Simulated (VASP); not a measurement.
Data:

```
SnS2
1.0
    1.84990    -3.20411     0.00000
    1.84990     3.20411     0.00000
    0.00000     0.00000     6.80414
Sn S
1 2
Direct
  0.00000   0.00000   0.00000
  0.33333   0.66667   0.21737
  0.66667   0.33333   0.78263
```

All values below come from PBE GGA, VASP's PBE PAW potentials (set 64) (plane waves; VASP). Run with 480 eV cut-off, 8×8×4 Γ-centred mesh, Gaussian smearing of 0.050 eV, potentials Sn_d S.

Without a dispersion term in the relaxation, distances and binding between the weakly bound layers, chains or molecules are unreliable, and so is what depends on them.

Each row applies one change to this cell, which was relaxed at other settings and keeps the small stress of the first row; at a fixed cut-off the stress holds a Pulay part, so it need not integrate to ΔE exactly. Stress is in GPa, positive when the cell is compressed.

```csv
change,ΔE (meV/atom),σxx,σyy,σzz,"largest shear component, with its sign (GPa)"
none,0.0,0.00,0.00,-0.04,0.00
shear strain γ_xz = -1.5 % with the ions relaxed,0.0,0.03,0.03,0.03,0.01
shear strain γ_yz = -4.0 %,[?],[?],[?],[?],[?]
biaxial strain of -1.5 % in the xy plane,[?],[?],[?],[?],[?]
biaxial strain of +0.5 % in the xz plane with the ions relaxed,0.1,-0.49,-0.12,-0.04,0.00
```

Fill in the missing entries.

- biaxial strain of -1.5 % in the xy plane, ΔE (meV/atom): 6.5
- biaxial strain of -1.5 % in the xy plane, σxx: 2.59
- biaxial strain of -1.5 % in the xy plane, σyy: 2.59
- biaxial strain of -1.5 % in the xy plane, σzz: 1.24
- biaxial strain of -1.5 % in the xy plane, largest shear component, with its sign (GPa): 0.00
- shear strain γ_yz = -4.0 %, ΔE (meV/atom): 4.7
- shear strain γ_yz = -4.0 %, σxx: 0.10
- shear strain γ_yz = -4.0 %, σyy: 0.08
- shear strain γ_yz = -4.0 %, σzz: 0.11
- shear strain γ_yz = -4.0 %, largest shear component, with its sign (GPa): 1.41

Failed runs are left out, and for metals the shear rows, which the mesh's noise covers.

The compound is SnS2 in the 1T layered structure.
